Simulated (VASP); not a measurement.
# SrO: cell size against the level of theory, part 2 of 3

Which functional gives the lattice of SrO as experiment finds it, and is a dearer one worth its cost? LASPH is on for some levels and off for others; the table marks which. The start is a cell from a database of measured crystal structures.

VASP 6.6.1, plane waves and PAW; the level of theory is named at each step.

So far. Step 2 (Relaxation with LDA): It ends with forces that vanish by symmetry and a pressure of -0.01 GPa. The volume lies -3.1 % from that of the database's start, part of which can be the thermal and zero-point expansion of its experiment. LDA is known to overbind. The conventional cell has a = 5.079 Å.

The database entry behind the starting cell differs from later determinations by our own check (about 0.5 % short), so it need not match the best structure at ambient conditions.

### Step 3. Relaxation with PBE

This step: PBE; plane waves and PAW (Sr_sv, O) (VASP 6.6.1).

PBE, the usual starting point, adds the gradient of the density.

INCAR

```
SYSTEM = SrO
PREC = Accurate
ENCUT = 560
EDIFF = 1E-06
NELM = 100
ISMEAR = -1
SIGMA = 0.05
LREAL = .FALSE.
ALGO = Normal
GGA = PE
NBANDS = 14
LORBIT = 11
LWAVE = .FALSE.
LCHARG = .FALSE.
KPAR = 2
IBRION = 2
NSW = 60
ISIF = 3
EDIFFG = -0.01
```

POSCAR

```
SrO
1.0
    0.0000000000      2.5663000000      2.5663000000
    2.5663000000      0.0000000000      2.5663000000
    2.5663000000      2.5663000000      0.0000000000
Sr O
1 1
Direct
    0.5000000000      0.5000000000      0.5000000000
    0.0000000000      0.0000000000      0.0000000000
```

KPOINTS

```
Automatic mesh
0
Gamma
8 8 8
0 0 0
```

Potentials, in the order of the species: Sr_sv and O (PBE family, release 64).

Run with:

```bash
> mpirun -np 2 vasp_std
```

Output:

```text
[banner, memory and clock lines left out]
running    2 mpi-ranks, on    1 nodes
 distrk:  each k-point on    1 cores,    2 groups
 distr:  one band on    1 cores,    1 groups

 POSCAR found type information on POSCAR SrO
 POSCAR found :  2 types and       2 ions
 LDA part: xc-table for (Slater+PW92), standard interpolation
 POSCAR, INCAR and KPOINTS ok, starting setup
 FFT: planning ... GRIDC
 FFT: planning ... GRID_SOFT
 FFT: planning ... GRID
 WAVECAR not read
 entering main loop
       N       E                     dE             d eps       ncg     rms          rms(c)
DAV:   1     0.682141595627E+02    0.68214E+02   -0.82862E+03   812   0.114E+03
DAV:   2    -0.104323134489E+02   -0.78646E+02   -0.72030E+02  1112   0.231E+02
DAV:   3    -0.141932783853E+02   -0.37610E+01   -0.37419E+01  1200   0.446E+01
DAV:   4    -0.142405667058E+02   -0.47288E-01   -0.47276E-01   980   0.418E+00
DAV:   5    -0.142412125124E+02   -0.64581E-03   -0.64579E-03  1070   0.336E-01    0.166E+01
DAV:   6    -0.121752669062E+02    0.20659E+01   -0.72348E+00   836   0.209E+01    0.198E+01
DAV:   7    -0.120459125759E+02    0.12935E+00   -0.35692E-01   968   0.528E+00    0.114E+01
DAV:   8    -0.120350641378E+02    0.10848E-01   -0.12106E-01   938   0.362E+00    0.649E-01
DAV:   9    -0.120369040499E+02   -0.18399E-02   -0.63888E-03  1200   0.541E-01    0.239E-01
DAV:  10    -0.120373540570E+02   -0.45001E-03   -0.45916E-04   854   0.218E-01    0.114E-01
DAV:  11    -0.120375117226E+02   -0.15767E-03   -0.16421E-04   854   0.996E-02    0.379E-02
DAV:  12    -0.120375276647E+02   -0.15942E-04   -0.30662E-05   872   0.433E-02    0.408E-02
DAV:  13    -0.120375284444E+02   -0.77971E-06   -0.25505E-06   896   0.140E-02
   1 F= -.12037528E+02 E0= -.12037528E+02  d E =-.120375E+02
 curvature:   0.00 expect dE= 0.000E+00 dE for cont linesearch  0.000E+00
 trial: gam= 0.00000 g(F)=  0.171E-61 g(S)=  0.491E-01 ort = 0.000E+00 (trialstep = 0.100E+01)
 search vector abs. value=  0.491E-01
 bond charge predicted
       N       E                     dE             d eps       ncg     rms          rms(c)
DAV:   1    -0.124300458861E+02   -0.39252E+00   -0.76533E+00   976   0.233E+01    0.529E+00
DAV:   2    -0.121289849248E+02    0.30106E+00   -0.11752E+00   980   0.895E+00    0.176E+00
DAV:   3    -0.120597652872E+02    0.69220E-01   -0.11333E-01  1208   0.354E+00    0.210E+00
DAV:   4    -0.120474453200E+02    0.12320E-01   -0.53897E-02  1298   0.156E+00    0.158E+00
DAV:   5    -0.120505807278E+02   -0.31354E-02   -0.65090E-03  1302   0.502E-01    0.689E-01
DAV:   6    -0.120519809434E+02   -0.14002E-02   -0.44328E-03  1322   0.366E-01    0.626E-02
DAV:   7    -0.120519880504E+02   -0.71070E-05   -0.46097E-05   860   0.624E-02    0.172E-02
DAV:   8    -0.120519872052E+02    0.84524E-06   -0.29387E-06  1198   0.143E-02
   2 F= -.12051987E+02 E0= -.12051987E+02  d E =-.144588E-01
 trial-energy change:   -0.014459  1 .order   -0.015302   -0.049069    0.018465
 step:   0.7112(harm=  0.7266)  dis= 0.00000  next Energy=   -12.054674 (dE=-0.171E-01)
 bond charge predicted
       N       E                     dE             d eps       ncg     rms          rms(c)
DAV:   1    -0.120868322863E+02   -0.34844E-01   -0.64958E-01  1024   0.682E+00    0.172E+00
DAV:   2    -0.120607677678E+02    0.26065E-01   -0.93334E-02   932   0.251E+00    0.508E-01
DAV:   3    -0.120551203498E+02    0.56474E-02   -0.95027E-03  1212   0.102E+00    0.398E-01
DAV:   4    -0.120541608382E+02    0.95951E-03   -0.59610E-03  1274   0.516E-01    0.313E-01
DAV:   5    -0.120544893649E+02   -0.32853E-03   -0.24914E-04  1262   0.138E-01    0.803E-02
DAV:   6    -0.120545774674E+02   -0.88102E-04   -0.27295E-04  1362   0.105E-01    0.273E-02
DAV:   7    -0.120545821644E+02   -0.46971E-05   -0.57981E-06  1016   0.240E-02    0.666E-03
DAV:   8    -0.120545819149E+02    0.24954E-06   -0.48356E-07   484   0.662E-03
   3 F= -.12054582E+02 E0= -.12054582E+02  d E =-.170535E-01
 curvature:  -0.36 expect dE=-0.289E-06 dE for cont linesearch -0.289E-06
 trial: gam=-0.00402 g(F)=  0.248E-60 g(S)=  0.799E-06 ort = 0.198E-03 (trialstep = 0.942E+00)
 search vector abs. value=  0.113E-09
 reached required accuracy - stopping structural energy minimisation
```

Run time: 10 s. Hardware: 2 MPI ranks of AMD EPYC 9R45, shared host; peak memory 0.29 GiB; 20 s of CPU time.

Parts of OUTCAR (step 3):

```text
The static configuration has the point symmetry O_h .

 Found     29 irreducible k-points:

   NELECT =      16.0000    total number of electrons

 E-fermi :   2.5841

 k-point     1 :       0.0000    0.0000    0.0000
  band No.  band energies     occupation
    ...
      4     -12.6994      2.00000
      5     -12.6994      2.00000
      6       1.4941      2.00000
      7       1.4941      2.00000
      8       1.4941      2.00000
      9       5.2209      0.00000
     10       7.6224      0.00000
     11       7.6224      0.00000
     12       7.6224      0.00000
     13       9.7089      0.00000
    ...

 k-point     2 :       0.1250    0.0000    0.0000
  band No.  band energies     occupation
    ...
      4     -12.7107      2.00000
      5     -12.3679      2.00000
      6       1.0509      2.00000
      7       1.3100      2.00000
      8       1.3100      2.00000
      9       5.9058      0.00000
     10       7.4752      0.00000
     11       7.9154      0.00000
     12       7.9154      0.00000
     13      10.0917      0.00000
    ...

  Total        0.0033231      0.0033231      0.0033231      0.0000000     -0.0000000      0.0000000
  in kB        0.1510159      0.1510159      0.1510159      0.0000000     -0.0000000      0.0000000
  external PRESSURE =       0.1510159 kB  Pullay stress =       0.0000000 kB

  energy-cutoff  :      560.00
  volume of cell :       35.26
      direct lattice vectors                 reciprocal lattice vectors
     0.000000000  2.602552630  2.602552630    -0.192119074  0.192119074  0.192119074
     2.602552630  0.000000000  2.602552630     0.192119074 -0.192119074  0.192119074
     2.602552630  2.602552630 -0.000000000     0.192119074  0.192119074 -0.192119074

 POSITION                                       TOTAL-FORCE (eV/Angst)
 -----------------------------------------------------------------------------------
      2.60255      2.60255      2.60255        -0.000000     -0.000000     -0.000000
      0.00000      0.00000      0.00000         0.000000      0.000000      0.000000
 -----------------------------------------------------------------------------------
    total drift:                                0.000000      0.000000      0.000000

  FREE ENERGIE OF THE ION-ELECTRON SYSTEM (eV)
  ---------------------------------------------------
  free  energy   TOTEN  =       -12.0545819149 eV

  energy  without entropy=      -12.0545819149  energy(sigma->0) =      -12.05458191

 total charge
# of ion       s       p       d       tot
------------------------------------------
    1        2.015   5.807   0.242   8.063
    2        1.550   3.409   0.000   4.959
--------------------------------------------------
tot          3.564   9.216   0.242  13.023

[... 8 parts as in an earlier step ...]

[... 5 further parts left out ...]
```

CONTCAR:

```
SrO
   1.00000000000000
     0.0000000000000000    2.6025526297583657    2.6025526297583657
     2.6025526297583657    0.0000000000000000    2.6025526297583657
     2.6025526297583657    2.6025526297583657   -0.0000000000000000
  Sr              O
     1     1
Direct
     0.5000000000000000    0.5000000000000000    0.5000000000000000
     0.0000000000000000    0.0000000000000000    0.0000000000000000
```

The steps of the relaxation:

```
step  energy less that of the first step (eV)  largest force (eV/Å)  pressure (GPa)  volume (Å³)
   1                                   0.0000                0.0000            3.90        33.80
   2                                  -0.0145                0.0000           -1.38        35.86
   3                                  -0.0171                0.0000            0.02        35.26
```

```
conventional cell, symmetrised  before  after  change
                         a (Å)   5.133  5.205  +1.4 %
                         b (Å)   5.133  5.205  +1.4 %
                         c (Å)   5.133  5.205  +1.4 %
              volume (Å³/atom)   16.90  17.63  +4.3 %
```

The relaxed structure:

```xyz
2
Lattice="0.0000 2.6026 2.6026 2.6026 0.0000 2.6026 2.6026 2.6026 0.0000" Properties=species:S:1:pos:R:3 pbc="T T T"
Sr    2.6026    2.6026    2.6026
O     0.0000    0.0000    0.0000
```

Numbers from this step:

* free energy (TOTEN): -12.05 eV
* Fermi energy: 2.584 eV
* pressure: 0.01510 GPa
* gap on the k-mesh: 3.283 eV
* least direct gap on the k-mesh: 3.394 eV

It ends at 17.63 Å³/atom, +4.3 % from the start, with 0.02 GPa left. The conventional cell has a = 5.205 Å.

### Step 4. Relaxation with r2SCAN

This step: r2SCAN; plane waves and PAW (Sr_sv, O) (VASP 6.6.1).

r2SCAN adds the kinetic-energy density, costs more than a GGA and is run with LASPH.

Changes to INCAR since step 3:

```diff
@@ -9,3 +9,4 @@
 ALGO = Normal
-GGA = PE
+METAGGA = R2SCAN
+LASPH = .TRUE.
 NBANDS = 14
```

POSCAR is that of step 3.

KPOINTS is that of step 3.

Run with:

```bash
> mpirun -np 2 vasp_std
```

Output:

```text
[banner, memory and clock lines left out]
running    2 mpi-ranks, on    1 nodes
[...]
[... a notice as in an earlier step ...]

 LDA part: xc-table for (None), standard interpolation
 POSCAR, INCAR and KPOINTS ok, starting setup
[...]
entering main loop
       N       E                     dE             d eps       ncg     rms          rms(c)
DAV:   1     0.502319241887E+02    0.50232E+02   -0.84785E+03   812   0.117E+03
DAV:   2    -0.304345131442E+02   -0.80666E+02   -0.73850E+02  1112   0.238E+02
DAV:   3    -0.346905149472E+02   -0.42560E+01   -0.42305E+01  1308   0.470E+01
DAV:   4    -0.347238004713E+02   -0.33286E-01   -0.33278E-01   950   0.377E+00
[...]
DAV:  12    -0.270519498987E+02    0.11283E-05   -0.39506E-05   938   0.557E-02    0.172E-02
DAV:  13    -0.270519472943E+02    0.26044E-05   -0.10940E-05   898   0.337E-02    0.976E-03
DAV:  14    -0.270519467296E+02    0.56470E-06   -0.97954E-07   482   0.109E-02
   1 F= -.27051947E+02 E0= -.27051947E+02  d E =-.270519E+02
[...]
DAV:   8    -0.270555345280E+02    0.22632E-06   -0.68592E-07   676   0.712E-03
   2 F= -.27055535E+02 E0= -.27055535E+02  d E =-.358780E-02
 trial-energy change:   -0.003588  1 .order   -0.003700   -0.013911    0.006512
 step:   0.6739(harm=  0.6812)  dis= 0.00000  next Energy=   -27.056600 (dE=-0.465E-02)
[...]
N       E                     dE             d eps       ncg     rms          rms(c)
DAV:   1    -0.270672858538E+02   -0.11751E-01   -0.23248E-01   896   0.423E+00    0.111E+00
DAV:   2    -0.270585138264E+02    0.87720E-02   -0.28485E-02  1004   0.145E+00    0.253E-01
DAV:   3    -0.270568359935E+02    0.16778E-02   -0.22878E-03  1308   0.497E-01    0.151E-01
DAV:   4    -0.270564684680E+02    0.36753E-03   -0.15809E-03  1396   0.296E-01    0.107E-01
DAV:   5    -0.270565603387E+02   -0.91871E-04   -0.77220E-05  1198   0.896E-02    0.295E-02
DAV:   6    -0.270565801498E+02   -0.19811E-04   -0.56674E-05  1296   0.565E-02    0.131E-02
DAV:   7    -0.270565822520E+02   -0.21022E-05   -0.26305E-06   908   0.168E-02    0.451E-03
DAV:   8    -0.270565821386E+02    0.11344E-06   -0.15768E-07   442   0.359E-03
   3 F= -.27056582E+02 E0= -.27056582E+02  d E =-.463541E-02
[...]
reached required accuracy - stopping structural energy minimisation
```

Wall time 51 s (2 MPI ranks); peak memory 0.3 GiB; 1.7 min of CPU time.

Parts of OUTCAR (step 4):

```text
  Total        0.0019857      0.0019857      0.0019857      0.0000000      0.0000000      0.0000000
  in kB        0.0921341      0.0921341      0.0921341      0.0000000      0.0000000      0.0000000
  external PRESSURE =       0.0921341 kB  Pullay stress =       0.0000000 kB

 POSITION                                       TOTAL-FORCE (eV/Angst)
 -----------------------------------------------------------------------------------
      2.58459      2.58459      2.58459        -0.000000     -0.000000     -0.000000
      0.00000      0.00000     -0.00000         0.000000      0.000000      0.000000
 -----------------------------------------------------------------------------------
    total drift:                                0.000000      0.000000      0.000000

  FREE ENERGIE OF THE ION-ELECTRON SYSTEM (eV)
  ---------------------------------------------------
  free  energy   TOTEN  =       -27.0565821386 eV

  energy  without entropy=      -27.0565821385  energy(sigma->0) =      -27.05658214

[... 2 parts as in an earlier step ...]

[... 2 further parts left out ...]
[key lines of the parts left out:]
E-fermi :   2.3534
```

The PAW data sets were made with PBE, which is usual practice but a small mismatch for other functionals.

The steps of the relaxation:

```
step  energy less that of the first step (eV)  largest force (eV/Å)  pressure (GPa)  volume (Å³)
   1                                   0.0000                0.0000            2.08        33.80
   2                                  -0.0036                0.0000           -0.94        34.89
   3                                  -0.0046                0.0000            0.01        34.53
```

```
conventional cell, symmetrised  before  after  change
                         a (Å)   5.133  5.169  +0.7 %
                         b (Å)   5.133  5.169  +0.7 %
                         c (Å)   5.133  5.169  +0.7 %
              volume (Å³/atom)   16.90  17.27  +2.2 %
```

Final coordinates:

```xyz
2
Lattice="0.0000 2.5846 2.5846 2.5846 0.0000 2.5846 2.5846 2.5846 0.0000" Properties=species:S:1:pos:R:3 pbc="T T T"
Sr    2.5846    2.5846    2.5846
O     0.0000    0.0000    0.0000
```

It ends at 17.27 Å³/atom, +2.2 % from the start, with 0.01 GPa left. The conventional cell has a = 5.169 Å.

### Step 5. Relaxation with PBE + D3(BJ)

This step: PBE with D3(BJ); plane waves and PAW (Sr_sv, O) (VASP 6.6.1).

A dispersion term adds the long-range attraction that semilocal functionals lack. D3 with Becke-Johnson damping keeps a finite attraction at short range.

Changes to INCAR since step 4:

```diff
@@ -9,4 +9,4 @@
 ALGO = Normal
-METAGGA = R2SCAN
-LASPH = .TRUE.
+GGA = PE
+IVDW = 12
 NBANDS = 14
```

POSCAR is that of step 4.

KPOINTS is that of step 4.

Run with:

```bash
> mpirun -np 2 vasp_std
```

Output:

```text
[... set-up lines as in an earlier step ...]
 entering main loop
       N       E                     dE             d eps       ncg     rms          rms(c)
[... 13 cycles as in an earlier step ...]
   1 F= -.12531829E+02 E0= -.12531829E+02  d E =-.125318E+02
[...]
N       E                     dE             d eps       ncg     rms          rms(c)
DAV:   1    -0.121059099289E+02   -0.68382E-01   -0.11154E+00  1012   0.892E+00    0.215E+00
DAV:   2    -0.120614300473E+02    0.44480E-01   -0.15890E-01   968   0.329E+00    0.640E-01
DAV:   3    -0.120518528377E+02    0.95772E-02   -0.16161E-02  1270   0.133E+00    0.688E-01
DAV:   4    -0.120502388644E+02    0.16140E-02   -0.82648E-03  1290   0.613E-01    0.509E-01
DAV:   5    -0.120507381838E+02   -0.49932E-03   -0.63764E-04  1290   0.173E-01    0.192E-01
DAV:   6    -0.120509041869E+02   -0.16600E-03   -0.53498E-04  1322   0.132E-01    0.216E-02
DAV:   7    -0.120509034548E+02    0.73205E-06   -0.51514E-06   840   0.220E-02
   2 F= -.12533861E+02 E0= -.12533861E+02  d E =-.203165E-02
 trial-energy change:   -0.002032  1 .order   -0.002137   -0.006987    0.002714
 step:   0.7068(harm=  0.7202)  dis= 0.00000  next Energy=   -12.534261 (dE=-0.243E-02)
[...]
N       E                     dE             d eps       ncg     rms          rms(c)
DAV:   1    -0.120527880763E+02   -0.18839E-02   -0.96794E-02  1044   0.264E+00    0.664E-01
DAV:   2    -0.120488994070E+02    0.38887E-02   -0.13397E-02   956   0.957E-01    0.187E-01
DAV:   3    -0.120480827503E+02    0.81666E-03   -0.14130E-03  1248   0.389E-01    0.170E-01
DAV:   4    -0.120479521719E+02    0.13058E-03   -0.81261E-04  1298   0.190E-01    0.129E-01
DAV:   5    -0.120480070299E+02   -0.54858E-04   -0.41445E-05  1278   0.511E-02    0.377E-02
DAV:   6    -0.120480250691E+02   -0.18039E-04   -0.41327E-05  1346   0.395E-02    0.827E-03
DAV:   7    -0.120480259825E+02   -0.91346E-06   -0.58676E-07   610   0.840E-03
   3 F= -.12534271E+02 E0= -.12534271E+02  d E =-.244219E-02
[...]
reached required accuracy - stopping structural energy minimisation
```

The job ended after 9.6 s (2 MPI ranks; peak memory 0.31 GiB).

OUTCAR, selected parts (step 5):

```text
 Edisp (eV)   -0.48296

 Edisp (eV)   -0.48625

  Total      -0.00048    -0.00048    -0.00048     0.00000    -0.00000     0.00000
  in kB      -0.02238    -0.02238    -0.02238     0.00000    -0.00000     0.00000
  external pressure =       -0.02 kB  Pullay stress =        0.00 kB

 POSITION                                       TOTAL-FORCE (eV/Angst)
 -----------------------------------------------------------------------------------
      2.57990      2.57990      2.57990         0.000000     -0.000000     -0.000000
      0.00000      0.00000      0.00000        -0.000000      0.000000      0.000000
 -----------------------------------------------------------------------------------
    total drift:                                0.000000      0.000000      0.000000

  FREE ENERGIE OF THE ION-ELECTRON SYSTEM (eV)
  ---------------------------------------------------
  free  energy   TOTEN  =       -12.5342714490 eV

  energy  without entropy=      -12.5342714489  energy(sigma->0) =      -12.53427145

[... 2 parts as in an earlier step ...]

[... 2 further parts left out ...]
[key lines of the parts left out:]
E-fermi :   2.6271
```

The steps of the relaxation:

```
step  energy less that of the first step (eV)  largest force (eV/Å)  pressure (GPa)  volume (Å³)
   1                                   0.0000                0.0000            1.47        33.80
   2                                  -0.0020                0.0000           -0.56        34.57
   3                                  -0.0024                0.0000            0.00        34.34
```

```
conventional cell, symmetrised  before  after  change
                         a (Å)   5.133  5.160  +0.5 %
                         b (Å)   5.133  5.160  +0.5 %
                         c (Å)   5.133  5.160  +0.5 %
              volume (Å³/atom)   16.90  17.17  +1.6 %
```

The relaxed structure:

```xyz
2
Lattice="0.0000 2.5799 2.5799 2.5799 0.0000 2.5799 2.5799 2.5799 0.0000" Properties=species:S:1:pos:R:3 pbc="T T T"
Sr    2.5799    2.5799    2.5799
O     0.0000    0.0000    0.0000
```

It ends at 17.17 Å³/atom, +1.6 % from the start, with 0.00 GPa left. The conventional cell has a = 5.160 Å. Against plain PBE, the dispersion term moves a by -0.9 %.

(Continued in part 3 of 3.)

[Lines on the potential files, build, host, timing and source positions are cut from VASP's logs without a mark.]

[Logs are printed without paths, hosts, clocks, repeated set-up lines and the standing remarks that a program may print on its own settings, such as how far it seeks lower states.]

[Hosts, paths, dates, database ids (printed as entryN), source tags and the programs' standing remarks are cut or masked in the printed files.]

[A measured line is paired with the nearest computed mode of its activity, which favours agreement.]

[In band tables of VASP the shares of atoms and orbitals are scaled to a sum of 1 inside the atoms' spheres.]
